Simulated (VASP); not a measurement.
Runs of VASP 6.6.1 on Cu5C2. The cell holds a slab with vacuum, 7 atoms: a = 2.556 Å, b = 2.556 Å, c = 23.548 Å, α = 90.00°, β = 90.00°, γ = 120.00°. The cell was built by a generator and needn't be a form met in nature.

```tsv
level	potentials or basis	gap on the mesh (eV)	largest force (eV/Å)
PBE	VASP PAW PBE potentials, release 64 (Cu, C)	none	0.59
LDA	VASP PAW LDA potentials, release 64 (Cu, C)	none	0.65
PBE+D4	VASP PAW PBE potentials, release 64 (Cu, C)	none	(a)
PBE+TS	VASP PAW PBE potentials, release 64 (Cu, C)	none	0.80
PBE+D3(BJ)	VASP PAW PBE potentials, release 64 (Cu, C)	none	0.80
```

Alike in all rows: task single point; no spin polarisation; cell as given; k mesh 12 × 12 × 1; cutoff (eV) 520; smearing fermi-dirac 0.05 eV.

Q: Fill in the values left out.

A: (a) 0.75.

Caveats: atom-pairwise D2, TS and ULG terms overbind metals (some runs).

A gap of «none» marks a metal or a gap under the smearing width.

Time and hardware: 5 timed runs behind this (inputs of 7 atoms) took 3.9 to 4.5 min of wall time each (median 4.1 min), on one MPI rank of Intel Xeon Platinum 8488C (Sapphire Rapids). The hosts were shared with other jobs, which can slow a run.
